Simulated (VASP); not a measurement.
VASP ran on this input.

### KPOINTS
```
Automatic mesh
0
Gamma
3 3 3
0 0 0
```

POSCAR:
```
AsP
1
    0.0000000000     5.2479633477     5.2479633477
    5.2479633477     0.0000000000     5.2479633477
    5.2479633477     5.2479633477     0.0000000000
P As
1 1
Direct
  0.2500000000   0.2500000000   0.2500000000
  0.0000000000   0.0000000000   0.0000000000
```

**INCAR**
```
SYSTEM = AsP
PREC = Accurate
ENCUT = 400
EDIFF = 1E-6
NELM = 100
ALGO = Normal
LREAL = .FALSE.
LASPH = .TRUE.
ISMEAR = 0
SIGMA = 0.05
GGA = PE
LMAXMIX = 4
LWAVE = .FALSE.
LCHARG = .FALSE.
ISIF = 2
```

POTCAR, in this order: P As (PBE.64 set). Program: vasp_std.

The run wrote:

File standard output:
```
 POSCAR found type information on POSCAR P As
 POSCAR found :  2 types and       2 ions
 Reading from existing POTCAR
 Reading from existing POTCAR
 LDA part: xc-table for (Slater+PW92), standard interpolation
 POSCAR, INCAR and KPOINTS ok, starting setup
 WAVECAR not read
 entering main loop
       N       E                     dE             d eps       ncg     rms          rms(c)
DAV:   1     0.307743209950E+02    0.30774E+02   -0.23436E+03    72   0.583E+02
DAV:   2     0.596726864360E+00   -0.30178E+02   -0.30098E+02   125   0.840E+01
DAV:   3    -0.190138177349E+01   -0.24981E+01   -0.24948E+01    76   0.270E+01
DAV:   4    -0.197208808414E+01   -0.70706E-01   -0.70695E-01    75   0.538E+00
DAV:   5    -0.197388503884E+01   -0.17970E-02   -0.17969E-02    74   0.822E-01    0.483E+00
DAV:   6    -0.977865109181E+01   -0.78048E+01   -0.12198E+02   105   0.125E+01    0.112E+01
DAV:   7    -0.270943208081E+01    0.70692E+01   -0.48854E+00    72   0.565E+00    0.766E+00
DAV:   8    -0.244826905518E+01    0.26116E+00   -0.11981E-01    72   0.106E+00    0.706E+00
DAV:   9    -0.254083354919E+01   -0.92564E-01   -0.17141E-02    75   0.298E-01    0.730E+00
DAV:  10    -0.248533159858E+01    0.55502E-01   -0.25555E+01    74   0.363E+00    0.708E+00
DAV:  11    -0.181292453828E+01    0.67241E+00   -0.17315E+00    72   0.198E+00    0.357E+00
DAV:  12    -0.174020350872E+01    0.72721E-01   -0.14175E-01    73   0.571E-01    0.240E+00
DAV:  13    -0.172740080120E+01    0.12803E-01   -0.30036E-02    73   0.656E-01    0.204E+00
DAV:  14    -0.171426787401E+01    0.13133E-01   -0.98137E-01   105   0.795E-01    0.164E+00
DAV:  15    -0.170185517604E+01    0.12413E-01   -0.53512E-01    80   0.620E-01    0.104E+00
DAV:  16    -0.169538650124E+01    0.64687E-02   -0.24925E-02    72   0.219E-01    0.477E-01
DAV:  17    -0.169415554539E+01    0.12310E-02   -0.37708E-02   106   0.154E-01    0.245E-01
DAV:  18    -0.169377811281E+01    0.37743E-03   -0.81238E-03    72   0.918E-02    0.881E-02
DAV:  19    -0.169393234259E+01   -0.15423E-03   -0.51399E-04    73   0.318E-02    0.168E-01
DAV:  20    -0.169380575820E+01    0.12658E-03   -0.53840E-03   128   0.544E-02    0.105E-01
DAV:  21    -0.169372463619E+01    0.81122E-04   -0.89943E-04    72   0.262E-02    0.605E-03
DAV:  22    -0.169372674877E+01   -0.21126E-05   -0.12761E-05    72   0.983E-03    0.175E-02
DAV:  23    -0.169372457085E+01    0.21779E-05   -0.29305E-05    38   0.421E-03    0.265E-03
DAV:  24    -0.169372457895E+01   -0.81013E-08   -0.14878E-06    36   0.177E-03
   1 F= -.16937246E+01 E0= -.16935000E+01  d E =-.449110E-03
```

**OUTCAR**
```
------------------------ aborting loop because EDIFF is reached ----------------------------------------
  FORCE on cell =-STRESS in cart. coord.  units (eV):
  Direction    XX          YY          ZZ          XY          YZ          ZX
  --------------------------------------------------------------------------------------
  Total       -2.8877707     -2.8877707     -2.8877707      0.0000000      0.0000000     -0.0000000
  in kB      -16.0055617    -16.0055617    -16.0055617      0.0000000      0.0000000     -0.0000000
  external PRESSURE =     -16.0055617 kB  Pullay stress =       0.0000000 kB
  volume of cell :      289.07
      direct lattice vectors                 reciprocal lattice vectors
     0.000000000  5.247963348  5.247963348    -0.095275056  0.095275056  0.095275056
     5.247963348  0.000000000  5.247963348     0.095275056 -0.095275056  0.095275056
     5.247963348  5.247963348  0.000000000     0.095275056  0.095275056 -0.095275056
 POSITION                                       TOTAL-FORCE (eV/Angst)
 -----------------------------------------------------------------------------------
      2.62398      2.62398      2.62398        -0.000000      0.000000      0.000000
      0.00000      0.00000      0.00000         0.000000     -0.000000     -0.000000
 -----------------------------------------------------------------------------------
    total drift:                                0.000001      0.000001      0.000001
  FREE ENERGIE OF THE ION-ELECTRON SYSTEM (eV)
  ---------------------------------------------------
  free  energy   TOTEN  =        -1.6937245790 eV

  energy  without entropy=       -1.6932754694  energy(sigma->0) =       -1.69350002
```
(Selected blocks of OUTCAR.)

The run ends quietly. Is anything wrong with it?

The cause: the lattice was typed in bohr, and VASP reads ångström. The run ends without an error. Against the sound run, the energy per atom (σ→0) increases by 3.561 eV/atom; the pressure falls by 13.18 GPa; the volume grows by 570 %. Both runs are without spin polarisation. Atoms this far apart would take up spin moments and lie lower, so the energy rise holds for the unpolarised state only. To mend it, correct POSCAR, correct KPOINTS.
### POSCAR
```
AsP
1
    0.0000000000     2.7771410000     2.7771410000
    2.7771410000     0.0000000000     2.7771410000
    2.7771410000     2.7771410000     0.0000000000
P As
1 1
Direct
  0.2500000000   0.2500000000   0.2500000000
  0.0000000000   0.0000000000   0.0000000000
```
KPOINTS:
```
Automatic mesh
0
Gamma
6 6 6
0 0 0
```
The mended run (PBE GGA, plane waves, VASP's PBE PAW potentials (set 64)) converges, and its OSZICAR ends with
```
   1 F= -.88183831E+01 E0= -.88157469E+01  d E =-.527241E-02
```

The structure was generated: AsP was put into the zincblende type (F-43m), which need not be its known phase. The cell was not relaxed at this level.
